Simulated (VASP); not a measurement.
These are AM05 GGA, VASP's PBE PAW potentials (set 64) (plane waves; VASP) values and carry that method's errors.

The input files of a VASP run:

File POSCAR:
```
CdI2
1
    2.1326950217    -3.6939364258     0.0000000000
    2.1326950217     3.6939364258    -0.0000000000
   -0.0000000000     0.0000000000     8.5038853735
Cd I
1 2
Direct
  1.0000000000   1.0000000000   0.0000000000
  0.3333330000   0.6666670000   0.1997980343
  0.6666670000   0.3333330000   0.8002019657
```

File KPOINTS:
```
Automatic mesh
0
Gamma
7 7 3
0 0 0
```

### INCAR
```
! general
SYSTEM  = CdI2
PREC    = Accurate
ENCUT   = 520
LREAL   = F
LASPH   = T

! electronic loop
EDIFF   = 1E-7
NELM    = 100
ALGO    = Normal
LMAXMIX = 4

! smearing
ISMEAR  = -5

! functional
GGA     = AM

! ions
ISIF    = 2

! output
LWAVE   = F
LCHARG  = T
LORBIT  = 11
NEDOS   = 601

! other
LEFG    = T
```

POTCAR, in this order: Cd I (PBE.64 set). Program: vasp_std.

Without a dispersion term in the relaxation, distances and binding between the weakly bound layers, chains or molecules are unreliable, and so is what depends on them.

Problem. What does the run give for the energy per atom (σ→0)?

Solution. 
energy per atom (σ→0): -1.888 eV/atom

File OSZICAR:
```
...
DAV:   9    -0.566395619805E+01    0.11225E-03   -0.34709E-03   893   0.694E-01    0.146E-01
DAV:  10    -0.566396625694E+01   -0.10059E-04   -0.38589E-04   809   0.232E-01    0.369E-02
DAV:  11    -0.566397493375E+01   -0.86768E-05   -0.28030E-05   893   0.465E-02    0.168E-02
DAV:  12    -0.566397621217E+01   -0.12784E-05   -0.21769E-06   922   0.137E-02    0.933E-03
DAV:  13    -0.566397725547E+01   -0.10433E-05   -0.15473E-06   892   0.105E-02    0.143E-03
DAV:  14    -0.566397735977E+01   -0.10430E-06   -0.11818E-07   749   0.332E-03    0.689E-04
DAV:  15    -0.566397743548E+01   -0.75712E-07   -0.14766E-07   634   0.238E-03
   1 F= -.56639774E+01 E0= -.56639774E+01  d E =0.000000E+00
```

The compound is CdI2 in the 1T layered structure. It was relaxed first, which changed the volume by +25 %.
